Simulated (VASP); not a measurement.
# Li5Pb3 (I4/mmm) in VASP: a series of runs, part 2 of 2

VASP 6.6.1.

### Step 3. Single point, PBEsol

File INCAR:

```
PREC = Accurate ; ENCUT = 750
EDIFF = 1E-6 ; ISMEAR = 1
SIGMA = 0.1 ; LREAL = F
LASPH = T ; NELM = 120
ALGO = Normal ; ISIF = 2
LWAVE = F ; LCHARG = F
GGA = PS ; NBANDS = 38
GGA_COMPAT = F
```

File KPOINTS:

```
regular mesh
0
Gamma
  5 5 5
```

File POSCAR:

```
Li5Pb3
1.0
    0.0000000000      4.3892787228      4.3892787228
    4.3892787228      0.0000000000      4.3892787228
    4.3892787228      4.3892787228      0.0000000000
Pb Li
3 5
Direct
    0.0000000000      0.0000000000      0.0000000000
    0.0000000000      0.5000000000      0.0000000000
    0.5000000000      0.0000000000      0.5000000000
    0.0000000000      0.0000000000      0.5000000000
    0.0000000000      0.5000000000      0.5000000000
    0.5000000000      0.0000000000      0.0000000000
    0.5000000000      0.5000000000      0.0000000000
    0.5000000000      0.5000000000      0.5000000000
```

Potentials or basis: VASP PAW PBE potentials, release 64 (Pb_d, Li_sv).

On the command line:

```console
> cat potpaw_PBE.64/Pb_d/POTCAR potpaw_PBE.64/Li_sv/POTCAR > POTCAR
> mpirun -np 1 vasp_std > vasp.out
```

OUTCAR:

```text
PREC = Accurate
   ENCUT = 750
   EDIFF = 1E-6
   ISMEAR = 1
   LREAL = F
   LASPH = T
   NELM = 120
   ISIF = 2
   GGA = PS

 ion  position               nearest neighbor table
   1  0.000  0.000  0.000-   2 3.10   4 3.10   6 3.10   3 3.10   4 3.10   5 3.10   2 3.10   5 3.10
                             7 3.10   3 3.10   6 3.10   7 3.10
   2  0.000  0.500  0.000-   1 3.10   5 3.10   7 3.10   4 3.10   5 3.10   8 3.10   1 3.10   4 3.10
                             6 3.10   6 3.10   7 3.10   8 3.10
   3  0.500  0.000  0.500-   4 3.10   6 3.10   8 3.10   1 3.10   6 3.10   7 3.10   5 3.10   7 3.10
                             8 3.10   1 3.10   4 3.10   5 3.10
   4  0.000  0.000  0.500-   1 3.10   3 3.10   1 3.10   2 3.10   2 3.10   3 3.10
   5  0.000  0.500  0.500-   2 3.10   1 3.10   2 3.10   1 3.10   3 3.10   3 3.10
   6  0.500  0.000  0.000-   1 3.10   3 3.10   3 3.10   2 3.10   1 3.10   2 3.10
   7  0.500  0.500  0.000-   2 3.10   3 3.10   1 3.10   3 3.10   1 3.10   2 3.10
   8  0.500  0.500  0.500-   3 3.10   2 3.10   3 3.10   2 3.10

  LATTYP: Found a face centered cubic cell.
 ALAT       =     8.7785574456

  Lattice vectors:

 A1 = (   0.0000000000,   4.3892787228,   4.3892787228)
 A2 = (   4.3892787228,   0.0000000000,   4.3892787228)
 A3 = (   4.3892787228,   4.3892787228,   0.0000000000)

[... 189 lines left out ...]
      2     -41.4784      2.00000
      3     -41.4784      2.00000
      4     -41.4731      2.00000
      5     -41.4317      2.00000
      6     -12.8033      2.00000
[... 727 lines left out ...]
     37       9.5888      0.00000
     38       9.7512      0.00000

------------------------ aborting loop because EDIFF is reached ----------------------------------------

  FORCE on cell =-STRESS in cart. coord.  units (eV):
  Direction    XX          YY          ZZ          XY          YZ          ZX
  --------------------------------------------------------------------------------------
  -------------------------------------------------------------------------------------
  Total        1.0441684     -2.2381913      1.0441684     -0.0000000      0.0000000     -0.0000000
  in kB        9.8917160    -21.2030482      9.8917160     -0.0000000      0.0000000     -0.0000000
  external PRESSURE =      -0.4732054 kB  Pullay stress =       0.0000000 kB

 VOLUME and BASIS-vectors are now :
 -----------------------------------------------------------------------------
  energy-cutoff  :      750.00
  volume of cell :      169.13
      direct lattice vectors                 reciprocal lattice vectors
     0.000000000  4.389278723  4.389278723    -0.113913932  0.113913932  0.113913932
     4.389278723  0.000000000  4.389278723     0.113913932 -0.113913932  0.113913932
     4.389278723  4.389278723  0.000000000     0.113913932  0.113913932 -0.113913932

 POSITION                                       TOTAL-FORCE (eV/Angst)
 -----------------------------------------------------------------------------------
      0.00000      0.00000      0.00000        -0.000000      0.000000      0.000000
      2.19464      0.00000      2.19464        -0.000000     -0.000000      0.000000
      2.19464      4.38928      2.19464        -0.000000     -0.000000      0.000000
      2.19464      2.19464      0.00000         0.000000      0.000000     -0.000000
      4.38928      2.19464      2.19464         0.000000     -0.000000      0.000000
      0.00000      2.19464      2.19464         0.000000      0.000000      0.000000
      2.19464      2.19464      4.38928        -0.000000     -0.000000     -0.000000
      4.38928      4.38928      4.38928         0.000000      0.000000     -0.000000
 -----------------------------------------------------------------------------------
    total drift:                                0.000000     -0.000000      0.000000

  FREE ENERGIE OF THE ION-ELECTRON SYSTEM (eV)
  ---------------------------------------------------
  free  energy   TOTEN  =       -23.7211518503 eV

  energy  without entropy=      -23.7202085987  energy(sigma->0) =      -23.72083743
```

OSZICAR:

```text
N       E                     dE             d eps       ncg     rms          rms(c)
DAV:   1     0.680983164208E+03    0.68098E+03   -0.31374E+04  1368   0.210E+03
DAV:   2     0.546850629635E+02   -0.62630E+03   -0.61240E+03  1368   0.551E+02
DAV:   3    -0.140157199554E+02   -0.68701E+02   -0.67507E+02  1958   0.186E+02
DAV:   4    -0.226379124514E+02   -0.86222E+01   -0.84851E+01  2408   0.568E+01
DAV:   5    -0.239411441850E+02   -0.13032E+01   -0.13023E+01  2400   0.152E+01    0.292E+00
DAV:   6    -0.237603033005E+02    0.18084E+00   -0.81119E-01  2072   0.102E+01    0.137E+00
DAV:   7    -0.237253269537E+02    0.34976E-01   -0.22613E-01  1952   0.416E+00    0.375E-01
DAV:   8    -0.237217823339E+02    0.35446E-02   -0.36179E-02  2082   0.192E+00    0.123E-01
DAV:   9    -0.237211674576E+02    0.61488E-03   -0.60980E-03  2130   0.926E-01    0.709E-02
DAV:  10    -0.237211727725E+02   -0.53149E-05   -0.67820E-04  2176   0.230E-01    0.268E-02
DAV:  11    -0.237211550891E+02    0.17683E-04   -0.73934E-05  2020   0.748E-02    0.594E-03
DAV:  12    -0.237211528291E+02    0.22600E-05   -0.13339E-05  2096   0.241E-02    0.201E-03
DAV:  13    -0.237211518503E+02    0.97878E-06   -0.95287E-07  1084   0.934E-03
   1 F= -.23721152E+02 E0= -.23720837E+02  d E =-.943252E-03
```

stdout:

```text
POSCAR found type information on POSCAR PbLi
 POSCAR found :  2 types and       8 ions
 scaLAPACK will be used
 -----------------------------------------------------------------------------
|                                                                             |
|                                                                             |
|     You enforced a specific xc type in the INCAR file but a different       |
|     I HOPE YOU KNOW WHAT YOU ARE DOING!                                     |
|                                                                             |
 -----------------------------------------------------------------------------

 LDA part: xc-table for (Slater+PW92), standard interpolation
 POSCAR, INCAR and KPOINTS ok, starting setup
 FFT: planning ... GRIDC
 FFT: planning ... GRID_SOFT
 FFT: planning ... GRID
 WAVECAR not read
 entering main loop
```

Wall time 2.3 min (1 thread of Intel Xeon 6975P-C (Granite Rapids), shared host); peak memory 0.5 GiB.

What came out:

| Item | Value |
| --- | --- |
| Free energy | -23.7212 eV |
| Pressure | 0.0 GPa |
| Band gap on the k mesh | zero (an odd number of electrons rules out a gap without spin polarisation) |

Levels at points of the mesh, in eV from the Fermi level:
```csv
k point,band 24,band 25,band 26,band 27,band 28,band 29,band 30,band 31,band 32,band 33
"(0.00, 0.00, 0.00)",-3.24,-3.24,-1.96,-1.82,-0.67,-0.67,-0.17,0.99,2.50,2.50
```

Caveat: the PAW data sets were made with another functional, which shifts forces and pressure a little; spin-orbit coupling is left out, which moves the levels of the heavy elements.
